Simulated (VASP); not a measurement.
# GePd2 (antifluorite type (invented)) (Fm-3m) in VASP: a series of runs

GePd2 (antifluorite type (invented)) is run at these levels: LDA; tasks: single point, relaxation of cell and atoms.

Program: VASP 6.6.1. These are calculated values, not measurements. Logs are shortened: lines on timing, memory, paths and dates and some standing lists are left out, and cuts for length are marked.

### Step 1. The cell of the first run

It takes space group Fm-3m (No. 225, cubic). Conventional cell: a = 5.735 Å, b = 5.735 Å, c = 5.735 Å, α = 90.00°, β = 90.00°, γ = 90.00°. Within 3.3 Å of Ge (site symmetry m-3m) lie 8 Pd at 2.48 Å. Pd (site symmetry -43m) has 4 Ge at 2.48 Å and 6 Pd at 2.87 Å within 3.3 Å.

### Step 2. Single point, LDA

INCAR reads:

```
  PREC = Accurate
  ENCUT = 520
  EDIFF = 1E-6
  ISMEAR = 0
  SIGMA = 0.1
  LREAL = F
  LASPH = T
  NELM = 80
  ALGO = Fast
  ISIF = 2
  LWAVE = F
  LCHARG = F
  NBANDS = 24
```

KPOINTS reads:

```
Automatic mesh
0
Gamma
  6 6 6
```

POSCAR reads:

```
GePd2
1.0
    0.0000000000      2.8673552398      2.8673552398
    2.8673552398      0.0000000000      2.8673552398
    2.8673552398      2.8673552398      0.0000000000
Ge Pd
1 2
Direct
    0.0000000000      0.0000000000      0.0000000000
    0.2500000000      0.2500000000      0.2500000000
    0.7500000000      0.7500000000      0.7500000000
```

Potentials or basis: VASP PAW LDA potentials, release 64 (Ge_d, Pd).

Launch:

```sh
$ cat potpaw_LDA.64/Ge_d/POTCAR potpaw_LDA.64/Pd/POTCAR > POTCAR
$ mpirun -np 1 vasp_std > vasp.out
```

OUTCAR:

```text
PREC = Accurate
   ENCUT = 520
   EDIFF = 1E-6
   ISMEAR = 0
   LREAL = F
   LASPH = T
   NELM = 80
   ISIF = 2

 ion  position               nearest neighbor table
   1  0.000  0.000  0.000-   3 2.48   3 2.48   3 2.48   2 2.48   3 2.48   2 2.48   2 2.48   2 2.48

   2  0.250  0.250  0.250-   1 2.48   1 2.48   1 2.48   1 2.48   3 2.87   3 2.87   3 2.87   3 2.87
                             3 2.87   3 2.87
   3  0.750  0.750  0.750-   1 2.48   1 2.48   1 2.48   1 2.48   2 2.87   2 2.87   2 2.87   2 2.87
                             2 2.87   2 2.87

  LATTYP: Found a face centered cubic cell.
 ALAT       =     5.7347104796

  Lattice vectors:

 A1 = (   0.0000000000,   2.8673552398,   2.8673552398)
 A2 = (   2.8673552398,   0.0000000000,   2.8673552398)
 A3 = (   2.8673552398,   2.8673552398,   0.0000000000)

Analysis of symmetry for initial positions (statically):
=====================================================================
 Subroutine PRICEL returns:
 Original cell was already a primitive cell.

 Routine SETGRP: Setting up the symmetry group for a
 face centered cubic supercell.

 Subroutine GETGRP returns: Found 48 space group operations
 (whereof 48 operations were pure point group operations)
 out of a pool of 48 trial point group operations.

The static configuration has the point symmetry O_h .

Analysis of symmetry for dynamics (positions and initial velocities):
=====================================================================
 Subroutine PRICEL returns:
 Original cell was already a primitive cell.

 Routine SETGRP: Setting up the symmetry group for a
 face centered cubic supercell.

 Subroutine GETGRP returns: Found 48 space group operations
 (whereof 48 operations were pure point group operations)
 out of a pool of 48 trial point group operations.

The dynamic configuration has the point symmetry O_h .

 Subroutine INISYM returns: Found 48 space group operations
 (whereof 48 operations are pure point group operations),
 and found     1 'primitive' translations

----------------------------------------------------------------------------------------

                                     Primitive cell

  volume of cell :      47.1492

  direct lattice vectors                    reciprocal lattice vectors
     0.000000000  2.867355240  2.867355240    -0.174376719  0.174376719  0.174376719
     2.867355240  0.000000000  2.867355240     0.174376719 -0.174376719  0.174376719
     2.867355240  2.867355240  0.000000000     0.174376719  0.174376719 -0.174376719

  length of vectors
     4.055052668  4.055052668  4.055052668     0.302029338  0.302029338  0.302029338

  position of ions in fractional coordinates (direct lattice)
     0.000000000  0.000000000  0.000000000
     0.250000000  0.250000000  0.250000000
     0.750000000  0.750000000  0.750000000

  ion indices of the primitive-cell ions
   primitive index   ion index
                 1           1
                 2           2
                 3           3

----------------------------------------------------------------------------------------

 KPOINTS: Automatic mesh

Automatic generation of k-mesh.
 Grid dimensions read from file:
 generate k-points for:    6    6    6

 Generating k-lattice:

  Cartesian coordinates                     Fractional coordinates (reciprocal lattice)
    -0.029062787  0.029062787  0.029062787     0.166666667  0.000000000  0.000000000
     0.029062787 -0.029062787  0.029062787     0.000000000  0.166666667  0.000000000
     0.029062787  0.029062787 -0.029062787     0.000000000  0.000000000  0.166666667

  Length of vectors
     0.050338223  0.050338223  0.050338223

  Shift w.r.t. Gamma in fractional coordinates (k-lattice)
     0.000000000  0.000000000  0.000000000

 Subroutine IBZKPT returns following result:
 ===========================================

 Found     16 irreducible k-points:

 Following reciprocal coordinates:
            Coordinates               Weight
  0.000000  0.000000  0.000000      1.000000
  0.166667  0.000000  0.000000      8.000000
  0.333333  0.000000  0.000000      8.000000
  0.500000  0.000000  0.000000      4.000000
  0.166667  0.166667  0.000000      6.000000
  0.333333  0.166667  0.000000     24.000000
[... 8 lines left out ...]
 -0.333333  0.333333  0.166667     24.000000
 -0.333333  0.500000  0.166667     12.000000
   k-points           NKPTS =     16   k-points in BZ     NKDIM =     16   number of bands    NBANDS=     24
   number of dos      NEDOS =    301   number of ions     NIONS =      3
   total plane-waves  NPLWV =  27000
   dimension x,y,z NGX =    30 NGY =   30 NGZ =   30
   dimension x,y,z NGXF=    60 NGYF=   60 NGZF=   60
   ions per type =               1   2
   NGX,Y,Z   is equivalent  to a cutoff of  12.30, 12.30, 12.30 a.u.
   NGXF,Y,Z  is equivalent  to a cutoff of  24.60, 24.60, 24.60 a.u.
 SYSTEM =  unknown system
   PREC   = accura    normal or accurate (medium, high low for compatibility)
   ISTART =      0    job   : 0-new  1-cont  2-samecut
   ICHARG =      2    charge: 1-file 2-atom 10-const
   ISPIN  =      1    spin polarized calculation?
   LNONCOLLINEAR =      F non collinear calculations
   LSORBIT =      F    spin-orbit coupling
   LASPH  =      T    aspherical Exc in radial PAW
   ENCUT  =  520.0 eV  38.22 Ry    6.18 a.u.   7.54  7.54  7.54*2*pi/ulx,y,z
   NELM   =     80;   NELMIN=  2; NELMDL= -5     # of ELM steps
   EDIFF  = 0.1E-05   stopping-criterion for ELM
   LREAL  =      F    real-space projection
   EDIFFG = 0.1E-04   stopping-criterion for IOM
   NSW    =      0    number of steps for IOM
   IBRION =     -1    ionic relax: 0-MD 1-quasi-New 2-CG
   NFREE  =      0    steps in history (QN), initial steepest desc. (CG)
   ISIF   =      2    stress and relaxation
   ISYM   =      2    0-nonsym 1-usesym 2-fastsym
   POTIM  = 0.5000    time-step for ionic-motion
   TEBEG  =    0.0;   TEEND  =   0.0 temperature during run
   PSTRESS=    0.0 pullay stress
   NELECT =      34.0000    total number of electrons
   NUPDOWN=      -1.0000    fix difference up-down
   EMIN   =  10.00;   EMAX   =-10.00  energy-range for DOS
   EFERMI =   0.00;   METHOD = LEGACY
   ISMEAR =     0;   SIGMA  =   0.10  broadening in eV -4-tet -1-fermi 0-gaus
   EFERMI_NEDOS =   21; number of points for ismear=-14 and -15
   IALGO  =     68    algorithm
   IMIX   =      4    mixing-type and parameters
     AMIX     =   0.40;   BMIX     =  1.00
     AMIX_MAG =   1.60;   BMIX_MAG =  1.00
  volume/ion in A,a.u.               =      15.72       106.06
  Fermi-wavevector in a.u.,A,eV,Ry     =   1.468057  2.774226 29.323166  2.155192
  Thomas-Fermi vector in A             =   2.583601
   LORBIT       =      0    0 simple, 1 ext, 2 COOP (PROOUT), +10 PAW based schemes
   GGA     = CA    functional components
   LHFCALC =     F    Hartree Fock is set to
   AEXX    =    0.0000 exact exchange contribution
   IVDW    =     0    specifies the selected vdW correction
   LEPSILON=     F    determine dielectric tensor
   LRPA    =     F    only Hartree local field effects (RPA)
 non-spin polarized calculation
 RMM-DIIS sequential band-by-band and
 Gauss-broadening in eV      SIGMA  =   0.10
  energy-cutoff  :      520.00
  volume of cell :       47.15
 maximum number of plane-waves:      1303
   NGX = 15   NGY = 15   NGZ = 15

 number of electron      34.0000004 magnetization

 Free energy of the ion-electron system (eV)
  ---------------------------------------------------
  ext. energy  EPLUGINS =         0.00000000
  ---------------------------------------------------
  free energy    TOTEN  =       -19.55549098 eV

  energy without entropy =      -19.54675826  energy(sigma->0) =      -19.55112462

 E-fermi :   9.2713     XC(G=0): -12.7450

 val. band max:        9.2416471312   @ k =  -0.3333   0.3333   0.0000
 cond. band min:       9.4098496659   @ k =   0.5000   0.3333   0.0000
 fundamental gap:      0.1682025347
 Fermi energy:         9.2712841914

 k-point     1 :       0.0000    0.0000    0.0000
  band No.  band energies     occupation
      1     -15.8049      2.00000
      2     -15.8049      2.00000
      3     -15.8049      2.00000
      4     -15.7722      2.00000
      5     -15.7722      2.00000
      6      -2.4342      2.00000
[... 16 lines left out ...]
     23      14.6189      0.00000
     24      20.8134      0.00000

 k-point     2 :       0.1667    0.0000    0.0000
  band No.  band energies     occupation
      1     -15.8065      2.00000
      2     -15.8052      2.00000
      3     -15.8052      2.00000
      4     -15.7716      2.00000
      5     -15.7716      2.00000
      6      -2.1419      2.00000
[... 16 lines left out ...]
     23      15.8305      0.00000
     24      20.3490      0.00000

 k-point     3 :       0.3333    0.0000    0.0000
  band No.  band energies     occupation
      1     -15.8097      2.00000
      2     -15.8057      2.00000
      3     -15.8057      2.00000
      4     -15.7703      2.00000
      5     -15.7703      2.00000
      6      -1.4660      2.00000
[... 16 lines left out ...]
     23      17.0294      0.00000
     24      20.2688      0.00000

 k-point     4 :       0.5000    0.0000    0.0000
  band No.  band energies     occupation
      1     -15.8113      2.00000
      2     -15.8059      2.00000
      3     -15.8059      2.00000
      4     -15.7697      2.00000
      5     -15.7697      2.00000
      6      -1.0660      2.00000
[... 16 lines left out ...]
     23      17.6289      0.00000
     24      21.5558      0.00000

 k-point     5 :       0.1667    0.1667    0.0000
  band No.  band energies     occupation
      1     -15.8073      2.00000
      2     -15.8052      2.00000
      3     -15.8052      2.00000
      4     -15.7722      2.00000
      5     -15.7706      2.00000
      6      -2.0479      2.00000
[... 16 lines left out ...]
     23      16.7446      0.00000
     24      19.1742      0.00000

 k-point     6 :       0.3333    0.1667    0.0000
  band No.  band energies     occupation
      1     -15.8096      2.00000
      2     -15.8059      2.00000
      3     -15.8055      2.00000
      4     -15.7715      2.00000
      5     -15.7692      2.00000
      6      -1.5030      2.00000
[... 16 lines left out ...]
     23      17.6698      0.00000
     24      19.9556      0.00000

 k-point     7 :       0.5000    0.1667    0.0000
  band No.  band energies     occupation
      1     -15.8110      2.00000
      2     -15.8071      2.00000
      3     -15.8059      2.00000
      4     -15.7703      2.00000
      5     -15.7687      2.00000
      6      -0.9916      2.00000
[... 16 lines left out ...]
     23      18.7555      0.00000
     24      20.2160      0.00000

 k-point     8 :      -0.3333    0.1667    0.0000
  band No.  band energies     occupation
      1     -15.8102      2.00000
      2     -15.8071      2.00000
      3     -15.8059      2.00000
      4     -15.7697      2.00000
      5     -15.7697      2.00000
      6      -1.1198      2.00000
[... 16 lines left out ...]
     23      18.4257      0.00000
     24      20.4738      0.00000

 k-point     9 :      -0.1667    0.1667    0.0000
  band No.  band energies     occupation
      1     -15.8082      2.00000
      2     -15.8059      2.00000
      3     -15.8056      2.00000
      4     -15.7711      2.00000
      5     -15.7704      2.00000
      6      -1.7202      2.00000
[... 16 lines left out ...]
     23      17.0191      0.00000
     24      19.2412      0.00000

 k-point    10 :       0.3333    0.3333    0.0000
  band No.  band energies     occupation
      1     -15.8120      2.00000
      2     -15.8056      2.00000
      3     -15.8056      2.00000
      4     -15.7721      2.00000
      5     -15.7674      2.00000
      6      -1.1854      2.00000
[... 16 lines left out ...]
     23      19.6237      0.00000
     24      19.9731      0.00000

 k-point    11 :       0.5000    0.3333    0.0000
  band No.  band energies     occupation
      1     -15.8129      2.00000
      2     -15.8067      2.00000
      3     -15.8058      2.00000
      4     -15.7715      2.00000
      5     -15.7668      2.00000
      6      -0.8129      2.00000
[... 16 lines left out ...]
     23      19.7012      0.00000
     24      21.7715      0.00000

 k-point    12 :      -0.3333    0.3333    0.0000
  band No.  band energies     occupation
      1     -15.8107      2.00000
      2     -15.8087      2.00000
      3     -15.8060      2.00000
      4     -15.7703      2.00000
      5     -15.7679      2.00000
      6      -0.7876      2.00000
[... 16 lines left out ...]
     23      19.2408      0.00000
     24      19.3843      0.00000

 k-point    13 :       0.5000    0.5000    0.0000
  band No.  band energies     occupation
      1     -15.8145      2.00000
      2     -15.8057      2.00000
      3     -15.8057      2.00000
      4     -15.7721      2.00000
      5     -15.7658      2.00000
      6      -0.7080      2.00000
[... 16 lines left out ...]
     23      21.5970      0.00000
     24      22.6857      0.00000

 k-point    14 :       0.5000    0.3333    0.1667
  band No.  band energies     occupation
      1     -15.8109      2.00000
      2     -15.8073      2.00000
      3     -15.8058      2.00000
      4     -15.7709      2.00000
      5     -15.7681      2.00000
      6      -1.0362      2.00000
[... 16 lines left out ...]
     23      19.9576      0.00000
     24      20.1791      0.00000

 k-point    15 :      -0.3333    0.3333    0.1667
  band No.  band energies     occupation
      1     -15.8104      2.00000
      2     -15.8091      2.00000
      3     -15.8058      2.00000
      4     -15.7703      2.00000
      5     -15.7679      2.00000
      6      -0.7864      2.00000
[... 16 lines left out ...]
     23      18.9086      0.00000
     24      20.6539      0.00000

 k-point    16 :      -0.3333    0.5000    0.1667
  band No.  band energies     occupation
      1     -15.8124      2.00000
      2     -15.8080      2.00000
      3     -15.8057      2.00000
      4     -15.7710      2.00000
      5     -15.7668      2.00000
      6      -0.6903      2.00000
[... 16 lines left out ...]
     23      19.3071      0.00000
     24      22.6768      0.00000

------------------------ aborting loop because EDIFF is reached ----------------------------------------

  FORCE on cell =-STRESS in cart. coord.  units (eV):
  Direction    XX          YY          ZZ          XY          YZ          ZX
  --------------------------------------------------------------------------------------
  -------------------------------------------------------------------------------------
  Total        0.2070218      0.2070218      0.2070218      0.0000000      0.0000000      0.0000000
  in kB        7.0348081      7.0348081      7.0348081      0.0000000      0.0000000      0.0000000
  external PRESSURE =       7.0348081 kB  Pullay stress =       0.0000000 kB

 VOLUME and BASIS-vectors are now :
 -----------------------------------------------------------------------------
  energy-cutoff  :      520.00
  volume of cell :       47.15
      direct lattice vectors                 reciprocal lattice vectors
     0.000000000  2.867355240  2.867355240    -0.174376719  0.174376719  0.174376719
     2.867355240  0.000000000  2.867355240     0.174376719 -0.174376719  0.174376719
     2.867355240  2.867355240  0.000000000     0.174376719  0.174376719 -0.174376719

 POSITION                                       TOTAL-FORCE (eV/Angst)
 -----------------------------------------------------------------------------------
      0.00000      0.00000      0.00000         0.000000     -0.000000      0.000000
      1.43368      1.43368      1.43368         0.000000      0.000000      0.000000
      4.30103      4.30103      4.30103        -0.000000     -0.000000     -0.000000
 -----------------------------------------------------------------------------------
    total drift:                                0.000000     -0.000000     -0.000000

  FREE ENERGIE OF THE ION-ELECTRON SYSTEM (eV)
  ---------------------------------------------------
  free  energy   TOTEN  =       -19.5554909846 eV

  energy  without entropy=      -19.5467582554  energy(sigma->0) =      -19.55112462
```

It took 16 s on 1 thread of Intel Xeon 8259CL, shared host; peak memory 0.15 GiB.

Results:

```
Free energy            : -19.5555 eV
Pressure               : 0.7 GPa
Band gap on the k mesh : zero (bands 17 and 18 overlap by 3.72 eV)
```

### Step 3. Relaxation of cell and atoms, LDA

This run uses another cell than the first one, of 20.17 Å³/atom.

INCAR reads:

```
ALGO = Fast
EDIFF = 1E-6
EDIFFG = -0.05
ENCUT = 600
IBRION = 2
ISIF = 3
ISMEAR = 0
LASPH = True
LCHARG = False
LREAL = False
LWAVE = False
NELM = 80
NSW = 100
PREC = Accurate
SIGMA = 0.1
```

KPOINTS reads:

```
k-points
0
Gamma
  6 6 6
```

POSCAR reads:

```
GePd2
1.0
    0.0000000000      3.1160700000      3.1160700000
    3.1160700000      0.0000000000      3.1160700000
    3.1160700000      3.1160700000      0.0000000000
Ge Pd
1 2
Direct
    0.0000000000      0.0000000000      0.0000000000
    0.2500000000      0.2500000000      0.2500000000
    0.7500000000      0.7500000000      0.7500000000
```

Potentials or basis: VASP PAW LDA potentials, release 64 (Ge_d, Pd).

Launch:

```sh
$ cat potpaw_LDA.64/Ge_d/POTCAR potpaw_LDA.64/Pd/POTCAR > POTCAR
$ mpirun -np 1 vasp_std > vasp.out
```

Run time: 85 s. Hardware: 1 thread of Intel Xeon 8259CL, shared host; peak memory 0.21 GiB.

It converged, with:

```
Free energy                           : -19.5592 eV
Relaxed volume                        : 15.83 Å³/atom
Relaxed cell                          : a = 4.064 Å, b = 4.064 Å, c = 4.064 Å, α = 60.00°, β = 60.00°, γ = 60.00°
Space group after relaxing (to 0.1 Å) : Fm-3m (No. 225)
Energy gained by relaxing             : 399.9 meV/atom
Ionic steps                           : 4
Pressure after relaxing               : -0.4 GPa
Band gap on the k mesh                : zero (bands 17 and 18 overlap by 3.69 eV)
```

Step by step:
| step | energy change (eV) | largest force (eV/Å) | pressure (GPa) | volume (Å³) |
| --- | --- | --- | --- | --- |
| 1 | 0.0000 | 0.0000 | -22.62 | 60.51 |
| 2 | 0.0507 | 0.0000 | 57.53 | 38.84 |
| 3 | -1.1977 | 0.0000 | -1.65 | 47.80 |
| 4 | -1.1998 | 0.0000 | -0.39 | 47.48 |

Final structure:
```yaml
crystal:
  lattice:
    - [0.00000, 2.87397, 2.87397]
    - [2.87397, 0.00000, 2.87397]
    - [2.87397, 2.87397, 0.00000]
  atoms:
    - { symbol: Ge, position: [0.00000, 0.00000, 0.00000] }
    - { symbol: Pd, position: [0.25000, 0.25000, 0.25000] }
    - { symbol: Pd, position: [0.75000, 0.75000, 0.75000] }
```

Levels at points of the mesh, in eV from the Fermi level:
| k point | band 15 | band 16 | band 17 | band 18 | band 19 | band 20 |
| --- | --- | --- | --- | --- | --- | --- |
| (0.00, 0.00, 0.00) | -1.30 | -1.30 | 2.68 | 4.75 | 4.75 | 4.75 |
| (0.50, 0.00, 0.00) | -3.39 | -3.35 | -2.53 | 3.37 | 3.37 | 4.16 |
| (0.50, 0.50, 0.00) | -2.22 | -1.37 | -1.01 | -1.01 | -0.20 | 4.93 |

Caveat: the volume moved by over 15 % at a fixed basis, so the end points are rough.

The gap in the log of VASP goes by the Fermi energy; the results here count the filled bands.